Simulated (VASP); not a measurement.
Method: revPBE GGA, VASP's PBE PAW potentials (set 64) (plane waves; VASP 6.6.1).

VASP ran on this input.

### KPOINTS
```
Automatic
0
gamma
  13 13 13
0 0 0
```

### POSCAR
```
TaC
1
    0.0000000000     2.2300000000     2.2300000000
    2.2300000000     0.0000000000     2.2300000000
    2.2300000000     2.2300000000     0.0000000000
Ta C
1 1
Direct
  0.0000000000   0.0000000000   0.0000000000
  0.5000000000   0.5000000000   0.5000000000
```

INCAR:
```
SYSTEM = TaC
PREC = Accurate
ENCUT = 520
EDIFF = 1E-6
NELM = 100
ALGO = Normal
LREAL = .FALSE.
LASPH = .TRUE.
ISMEAR = 1
SIGMA = 0.1
GGA = RE
LMAXMIX = 6
LWAVE = .FALSE.
LCHARG = .FALSE.
IBRION = 2
ISIF = 3
NSW = 60
EDIFFG = -0.01
```

POTCAR, in this order: Ta_pv C (PBE.64 set). Program: vasp_std.

### Question
What will the output report for the number of irreducible k-points (NKPTS), largest plane-wave count, number of space-group operations, FFT grid (NGX, NGY, NGZ)?

### Answer

```yaml
number of irreducible k-points (NKPTS): 84
largest_plane_wave_count: 609
number_of_space_group_operations: 48
FFT grid (NGX, NGY, NGZ): 24 × 24 × 24
```

The compound is TaC in the rock salt structure. This run relaxes it. Symmetry was kept, so distortions that lower it aren't found. The electron count is odd and the run is not spin-polarised, which forces a metal.
